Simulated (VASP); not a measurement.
OSZICAR of a VASP run on NbN (rock salt):

File OSZICAR:
```
       N       E                     dE             d eps       ncg     rms          rms(c)
DAV:   1     0.191325959702E+03    0.19133E+03   -0.11507E+04  2720   0.164E+03
DAV:   2    -0.116772691679E+02   -0.20300E+03   -0.19489E+03  3034   0.538E+02
DAV:   3    -0.233175818247E+02   -0.11640E+02   -0.11309E+02  3852   0.111E+02
DAV:   4    -0.239704139242E+02   -0.65283E+00   -0.65035E+00  3889   0.266E+01
DAV:   5    -0.240006157876E+02   -0.30202E-01   -0.30044E-01  4115   0.440E+00    0.126E+01
DAV:   6    -0.207041861814E+02    0.32964E+01   -0.15995E+01  4436   0.394E+01    0.454E+00
DAV:   7    -0.205510570156E+02    0.15313E+00   -0.87393E-01  3913   0.107E+01    0.267E+00
DAV:   8    -0.205389529346E+02    0.12104E-01   -0.19423E-01  3667   0.490E+00    0.842E-01
DAV:   9    -0.205348874587E+02    0.40655E-02   -0.39886E-02  3891   0.219E+00    0.473E-01
DAV:  10    -0.205349832788E+02   -0.95820E-04   -0.20731E-03  3638   0.609E-01    0.168E-01
DAV:  11    -0.205348642965E+02    0.11898E-03   -0.80616E-04  3682   0.299E-01    0.393E-02
DAV:  12    -0.205348635579E+02    0.73868E-06   -0.44018E-05  3849   0.831E-02    0.122E-02
DAV:  13    -0.205348644645E+02   -0.90660E-06   -0.41249E-06  4330   0.312E-02    0.915E-03
DAV:  14    -0.205348645483E+02   -0.83814E-07   -0.47965E-07  3141   0.818E-03
   1 F= -.19188879E+02 E0= -.19188654E+02  d E =-.191889E+02
       N       E                     dE             d eps       ncg     rms          rms(c)
DAV:   1    -0.215861463188E+02   -0.10513E+01   -0.44735E+01  2755   0.999E+01    0.101E+01
DAV:   2    -0.204816314608E+02    0.11045E+01   -0.26824E+00  3286   0.258E+01    0.345E+00
DAV:   3    -0.202670435689E+02    0.21459E+00   -0.14609E+00  4383   0.127E+01    0.186E+00
DAV:   4    -0.202915599246E+02   -0.24516E-01   -0.44227E-02  3566   0.266E+00    0.880E-01
DAV:   5    -0.203111971942E+02   -0.19637E-01   -0.55059E-02  4901   0.179E+00    0.431E-01
DAV:   6    -0.203132732900E+02   -0.20761E-02   -0.31491E-03  4631   0.509E-01    0.204E-01
DAV:   7    -0.203129673355E+02    0.30595E-03   -0.45502E-04  3732   0.262E-01    0.558E-02
DAV:   8    -0.203129389052E+02    0.28430E-04   -0.23166E-04  4572   0.125E-01    0.148E-02
DAV:   9    -0.203129391827E+02   -0.27747E-06   -0.36382E-06  3175   0.244E-02    0.117E-02
DAV:  10    -0.203129373323E+02    0.18504E-05   -0.38197E-06  4499   0.235E-02    0.183E-03
DAV:  11    -0.203129376594E+02   -0.32704E-06   -0.21199E-07  2316   0.657E-03    0.109E-03
DAV:  12    -0.203129375730E+02    0.86364E-07   -0.11090E-08  1467   0.168E-03
   2 F= -.19094598E+02 E0= -.19094360E+02  d E =0.942809E-01
       N       E                     dE             d eps       ncg     rms          rms(c)
DAV:   1    -0.210769057211E+02   -0.76397E+00   -0.21210E+01  2884   0.703E+01    0.587E+00
DAV:   2    -0.206184761654E+02    0.45843E+00   -0.16254E+00  3623   0.190E+01    0.250E+00
DAV:   3    -0.204979517854E+02    0.12052E+00   -0.56688E-01  4850   0.820E+00    0.794E-01
DAV:   4    -0.205063918800E+02   -0.84401E-02   -0.18375E-02  4048   0.119E+00    0.527E-01
DAV:   5    -0.205111937195E+02   -0.48018E-02   -0.51086E-03  4984   0.459E-01    0.358E-01
DAV:   6    -0.205161892796E+02   -0.49956E-02   -0.93990E-03  4822   0.813E-01    0.549E-02
DAV:   7    -0.205162493518E+02   -0.60072E-04   -0.53289E-04  3157   0.203E-01    0.164E-02
DAV:   8    -0.205162489395E+02    0.41230E-06   -0.47765E-05  5163   0.588E-02    0.320E-03
DAV:   9    -0.205162499718E+02   -0.10323E-05   -0.31367E-06  3565   0.125E-02    0.567E-03
DAV:  10    -0.205162506727E+02   -0.70097E-06   -0.34344E-07  3019   0.849E-03    0.177E-03
DAV:  11    -0.205162509265E+02   -0.25376E-06   -0.45499E-08  1492   0.304E-03    0.292E-04
DAV:  12    -0.205162510018E+02   -0.75295E-07   -0.14776E-08  1417   0.222E-03
   3 F= -.19209814E+02 E0= -.19209578E+02  d E =-.209344E-01
       N       E                     dE             d eps       ncg     rms          rms(c)
DAV:   1    -0.205154475613E+02    0.80337E-03   -0.19849E-03  2859   0.669E-01    0.605E-02
DAV:   2    -0.205153993366E+02    0.48225E-04   -0.13984E-04  3413   0.179E-01    0.229E-02
DAV:   3    -0.205153887928E+02    0.10544E-04   -0.55101E-05  4894   0.788E-02    0.925E-03
DAV:   4    -0.205153903913E+02   -0.15985E-05   -0.15567E-06  3449   0.123E-02    0.556E-03
DAV:   5    -0.205153922346E+02   -0.18433E-05   -0.17146E-06  4591   0.723E-03    0.206E-03
DAV:   6    -0.205153928189E+02   -0.58431E-06   -0.14657E-07  1996   0.583E-03    0.895E-04
DAV:   7    -0.205153929150E+02   -0.96146E-07   -0.58246E-08  1502   0.268E-03
   4 F= -.19209826E+02 E0= -.19209591E+02  d E =-.209472E-01
```

Q: Which electronic solver shows in the log?

A: It is blocked Davidson (ALGO = Normal, or the opening steps of other solvers). The INCAR had ALGO = Normal.

Q: Can the final energy be trusted as converged?

A: The run converged. It stopped with EDIFF = 1E-7, NELM = 100, NSW = 40 and EDIFFG = -0.01 after 4 ionic steps (PBE GGA, plane waves, VASP's PBE PAW potentials (set 64)). Energy and stress use the plane-wave basis of the starting cell.

The compound is NbN in the rock salt structure, the cubic δ form, which competes with hexagonal ones. This run relaxes it under an external pressure of 10 GPa. Symmetry was kept, so distortions that lower it aren't found. VASP warned that the highest band is occupied, so more bands are needed.
